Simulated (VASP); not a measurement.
# BRh (P1) in VASP: single point with rpbe exchange, lyp correlation

Aim: the single point of BRh with rpbe exchange, lyp correlation.

Everything below comes from runs of VASP 6.6.1. Logs are shortened: lines on timing, memory, paths and dates and some standing lists are left out, and cuts for length are marked.

### Step 1. The cell of the first run

The typed cell holds 8 atoms: a = 5.097 Å, b = 4.886 Å, c = 3.265 Å, α = 89.47°, β = 89.18°, γ = 89.54°.

### Step 2. Single point, rpbe exchange, lyp correlation

INCAR reads:

```
ALGO = Normal
EDIFF = 1E-6
ENCUT = 500
GGA = LIBXC
GGA_COMPAT = False
ISIF = 2
ISMEAR = -1
LASPH = True
LCHARG = False
LIBXC1 = GGA_X_RPBE
LIBXC2 = GGA_C_LYP
LREAL = False
LWAVE = False
NBANDS = 46
NELM = 120
PREC = Accurate
SIGMA = 0.0184
```

KPOINTS reads:

```
Automatic mesh
0
Gamma
  4 4 6
  0 0.5 0.5
```

POSCAR reads:

```
BRh
1.0
    5.0968490000      0.0205570000      0.0373910000
    0.0193890000      4.8861560000      0.0229300000
    0.0227110000      0.0147660000      3.2644110000
Rh B
4 4
Direct
    0.2023870000      0.9855690000      0.2239340000
    0.8148640000      0.0105600000      0.8000700000
    0.6815470000      0.4733810000      0.7658850000
    0.2529020000      0.4977330000      0.2945000000
    0.6082260000      0.2097230000      0.2584740000
    0.4093260000      0.8190300000      0.7213930000
    0.1367680000      0.3025710000      0.7244000000
    0.8871770000      0.7220170000      0.2943100000
```

Potentials or basis: VASP PAW PBE potentials, release 64 (Rh_pv, B).

The run is started by

```bash
cat potpaw_PBE.64/Rh_pv/POTCAR potpaw_PBE.64/B/POTCAR > POTCAR
mpirun -np 1 vasp_std > vasp.out
```

OUTCAR:

```text
EDIFF = 1E-6
   ENCUT = 500
   GGA = LIBXC
   ISIF = 2
   ISMEAR = -1
   LASPH = True
   LREAL = False
   NELM = 120
   PREC = Accurate

 ion  position               nearest neighbor table
   1  0.202  0.986  0.224-   8 2.08   6 2.10   6 2.10   7 2.27   7 2.28   5 2.35   4 2.40   2 2.43
                             4 2.53   2 2.71
   2  0.815  0.011  0.800-   5 2.06   8 2.17   7 2.19   8 2.21   5 2.28   6 2.29   3 2.36   1 2.43
                             1 2.71   3 2.72
   3  0.682  0.473  0.766-   5 2.08   5 2.15   6 2.18   8 2.21   2 2.36   8 2.38   7 2.46   4 2.69
                             2 2.72   4 2.77   4 3.28
   4  0.253  0.498  0.294-   7 1.79   8 2.15   7 2.19   6 2.27   5 2.29   1 2.40   1 2.53   6 2.55
                             3 2.69   3 2.77   3 3.28
   5  0.608  0.210  0.258-   2 2.06   3 2.08   3 2.15   2 2.28   4 2.29   1 2.35
   6  0.409  0.819  0.721-   1 2.10   1 2.10   3 2.18   4 2.27   2 2.29   4 2.55
   7  0.137  0.303  0.724-   4 1.79   4 2.19   2 2.19   1 2.27   1 2.28   3 2.46
   8  0.887  0.722  0.294-   1 2.08   4 2.15   2 2.17   2 2.21   3 2.21   3 2.38

  LATTYP: Found a triclinic cell.
 ALAT       =     3.2645233957
 B/A-ratio  =     1.7923886810
 C/A-ratio  =     1.5613389727
 COS(alpha) =     0.0012738907
 COS(beta)  =     0.0143105017
 COS(gamma) =     0.5501958958

  Lattice vectors:

 A1 = (   0.0227110000,   0.0147660000,   3.2644110000)
 A2 = (   0.0033220000,  -4.8713900000,   3.2414810000)
 A3 = (   5.0968490000,   0.0205570000,   0.0373910000)

Analysis of symmetry for initial positions (statically):
=====================================================================
 Subroutine PRICEL returns:
 Original cell was already a primitive cell.

 Routine SETGRP: Setting up the symmetry group for a
 triclinic supercell.

 Subroutine GETGRP returns: Found  1 space group operations
 (whereof  1 operations were pure point group operations)
 out of a pool of  2 trial point group operations.

The static configuration has the point symmetry C_1 .

Analysis of symmetry for dynamics (positions and initial velocities):
=====================================================================
 Subroutine PRICEL returns:
 Original cell was already a primitive cell.

 Routine SETGRP: Setting up the symmetry group for a
 triclinic supercell.

 Subroutine GETGRP returns: Found  1 space group operations
 (whereof  1 operations were pure point group operations)
 out of a pool of  2 trial point group operations.

The dynamic configuration has the point symmetry C_1 .

 Subroutine INISYM returns: Found  1 space group operations
[... 116 lines left out ...]
   ISYM   =      2    0-nonsym 1-usesym 2-fastsym
   POTIM  = 0.5000    time-step for ionic-motion
   TEBEG  =    0.0;   TEEND  =   0.0 temperature during run
   PSTRESS=    0.0 pullay stress
   NELECT =      72.0000    total number of electrons
   NUPDOWN=      -1.0000    fix difference up-down
   EMIN   =  10.00;   EMAX   =-10.00  energy-range for DOS
   EFERMI =   0.00;   METHOD = LEGACY
   ISMEAR =    -1;   SIGMA  =   0.02  broadening in eV -4-tet -1-fermi 0-gaus
   EFERMI_NEDOS =   21; number of points for ismear=-14 and -15
   IALGO  =     38    algorithm
   IMIX   =      4    mixing-type and parameters
     AMIX     =   0.40;   BMIX     =  1.00
     AMIX_MAG =   1.60;   BMIX_MAG =  1.00
  volume/ion in A,a.u.               =      10.16        68.57
  Fermi-wavevector in a.u.,A,eV,Ry     =   1.572197  2.971022 33.630947  2.471805
  Thomas-Fermi vector in A             =   2.673668
   LORBIT       =      0    0 simple, 1 ext, 2 COOP (PROOUT), +10 PAW based schemes
   GGA     = LIBXC    functional components
   LHFCALC =     F    Hartree Fock is set to
   AEXX    =    0.0000 exact exchange contribution
   IVDW    =     0    specifies the selected vdW correction
   LEPSILON=     F    determine dielectric tensor
   LRPA    =     F    only Hartree local field effects (RPA)
 non-spin polarized calculation
  energy-cutoff  :      500.00
  volume of cell :       81.29
 maximum number of plane-waves:      2084
 NGX is ok and might be reduce to    40
   NGX = 19   NGY = 17   NGZ = 11

 number of electron      72.0000008 magnetization

 Free energy of the ion-electron system (eV)
  ---------------------------------------------------
  ext. energy  EPLUGINS =         0.00000000
  ---------------------------------------------------
  free energy    TOTEN  =       -42.04884376 eV

  energy without entropy =      -42.04536614  energy(sigma->0) =      -42.04710495

 E-fermi :  11.2676     XC(G=0): -12.6475

 val. band max:       11.2404036968   @ k =   0.0000  -0.1250   0.2500
 cond. band min:      11.2681736923   @ k =  -0.0000  -0.1250   0.4167
 fundamental gap:      0.0277699955
 Fermi energy:        11.2676171485

 k-point     1 :       0.0000    0.1250    0.0833
  band No.  band energies     occupation
      1     -36.2447      2.00000
      2     -36.1177      2.00000
      3     -35.8616      2.00000
      4     -35.8270      2.00000
      5     -35.6822      2.00000
      6     -35.6220      2.00000
[... 1165 lines left out ...]
     45      17.0532      0.00000
     46      17.3296      0.00000

 [... further k-points ...]

------------------------ aborting loop because EDIFF is reached ----------------------------------------

  FORCE on cell =-STRESS in cart. coord.  units (eV):
  Direction    XX          YY          ZZ          XY          YZ          ZX
  --------------------------------------------------------------------------------------
  -------------------------------------------------------------------------------------
  Total       17.9452039     36.9331892     17.8181620     -1.6343662     -3.7031086     -0.3156461
  in kB      353.6904018    727.9334691    351.1864727    -32.2124856    -72.9862952     -6.2212172
  external PRESSURE =     477.6034479 kB  Pullay stress =       0.0000000 kB

 VOLUME and BASIS-vectors are now :
 -----------------------------------------------------------------------------
  energy-cutoff  :      500.00
  volume of cell :       81.29
      direct lattice vectors                 reciprocal lattice vectors
     5.096849000  0.020557000  0.037391000     0.196212755 -0.000772212 -0.001361589
     0.019389000  4.886156000  0.022930000    -0.000818730  0.204667426 -0.000920082
     0.022711000  0.014766000  3.264411000    -0.002241696 -0.001428788  0.306356034

 POSITION                                       TOTAL-FORCE (eV/Angst)
 -----------------------------------------------------------------------------------
      1.05573      4.82311      0.76118         3.041797      1.820330      0.527390
      4.17161      0.08016      2.64247        -2.645351     -3.545288     -1.486922
      3.50031      2.33833      2.53650         0.885498      4.636601     -0.555193
      1.30534      2.44155      0.98224         1.535083      0.248316     -3.001678
      3.10997      1.04106      0.87132        -0.810442     -0.425729      1.132759
      2.11854      4.02097      2.38901         0.566313     -0.121457      0.183034
      0.71940      1.49192      2.37679        -2.019434     -2.276901      3.475260
      4.54249      3.55047      1.01048        -0.553463     -0.335872     -0.274649
 -----------------------------------------------------------------------------------
    total drift:                               -0.000504      0.000333      0.000451

  FREE ENERGIE OF THE ION-ELECTRON SYSTEM (eV)
  ---------------------------------------------------
  free  energy   TOTEN  =       -42.0488437561 eV

  energy  without entropy=      -42.0453661444  energy(sigma->0) =      -42.04710495
```

OSZICAR:

```text
N       E                     dE             d eps       ncg     rms          rms(c)
DAV:   1     0.838959666088E+03    0.83896E+03   -0.41884E+04  4432   0.168E+03
DAV:   2    -0.115850025351E+02   -0.85054E+03   -0.82578E+03  4698   0.522E+02
DAV:   3    -0.468027869959E+02   -0.35218E+02   -0.34337E+02  4932   0.109E+02
DAV:   4    -0.474330715101E+02   -0.63028E+00   -0.62593E+00  5172   0.140E+01
DAV:   5    -0.474425755435E+02   -0.95040E-02   -0.95013E-02  5098   0.167E+00    0.371E+01
DAV:   6    -0.444424060491E+02    0.30002E+01   -0.49297E+01  4706   0.432E+01    0.145E+01
DAV:   7    -0.422039001823E+02    0.22385E+01   -0.13923E+01  4604   0.272E+01    0.996E+00
DAV:   8    -0.423928446087E+02   -0.18894E+00   -0.38614E+00  5152   0.162E+01    0.715E+00
DAV:   9    -0.420581431984E+02    0.33470E+00   -0.14991E+00  5144   0.103E+01    0.201E+00
DAV:  10    -0.420545294169E+02    0.36138E-02   -0.14887E-01  4936   0.399E+00    0.791E-01
DAV:  11    -0.420489172363E+02    0.56122E-02   -0.30371E-02  4864   0.206E+00    0.246E-01
DAV:  12    -0.420488501427E+02    0.67094E-04   -0.29834E-03  4916   0.454E-01    0.961E-02
DAV:  13    -0.420488443025E+02    0.58402E-05   -0.49529E-04  5064   0.240E-01    0.554E-02
DAV:  14    -0.420488386249E+02    0.56777E-05   -0.12829E-04  5122   0.126E-01    0.183E-02
DAV:  15    -0.420488422943E+02   -0.36694E-05   -0.21985E-05  4704   0.355E-02    0.520E-03
DAV:  16    -0.420488434476E+02   -0.11533E-05   -0.23399E-06  3216   0.131E-02    0.236E-03
DAV:  17    -0.420488437561E+02   -0.30858E-06   -0.36456E-07  2478   0.473E-03
   1 F= -.42048844E+02 E0= -.42047105E+02  d E =-.347761E-02
```

stdout:

```text
POSCAR found type information on POSCAR RhB
 POSCAR found :  2 types and       8 ions
 scaLAPACK will be used
 -----------------------------------------------------------------------------
|                                                                             |
|                                                                             |
|     You enforced a specific xc type in the INCAR file but a different       |
|     I HOPE YOU KNOW WHAT YOU ARE DOING!                                     |
|                                                                             |
 -----------------------------------------------------------------------------

 LDA part: xc-table for (None,None), standard interpolation
 POSCAR, INCAR and KPOINTS ok, starting setup
 FFT: planning ... GRIDC
 FFT: planning ... GRID_SOFT
 FFT: planning ... GRID
 WAVECAR not read
 entering main loop
```

Run time: 3 min. Hardware: 1 thread of AMD EPYC 7R43 (Zen 3), shared host; peak memory 0.22 GiB.

Results:

- Free energy: -42.0488 eV
- Pressure: 47.8 GPa
- Largest force: 4.753 eV/Å
- Band gap on the k mesh: zero (bands 36 and 37 overlap by 0.59 eV)

Forces in eV/Å, atoms in the order of the input:
```
Rh   3.042  1.820  0.527
Rh  -2.645 -3.545 -1.487
Rh   0.885  4.637 -0.555
Rh   1.535  0.248 -3.002
B   -0.810 -0.426  1.133
B    0.566 -0.121  0.183
B   -2.019 -2.277  3.475
B   -0.553 -0.336 -0.275
```

Caveat: the stress differs along the axes, from 35 to 73 GPa; the PAW data sets were made with another functional, which shifts forces and pressure a little.

The gap in the log of VASP goes by the Fermi energy; the results here count the filled bands.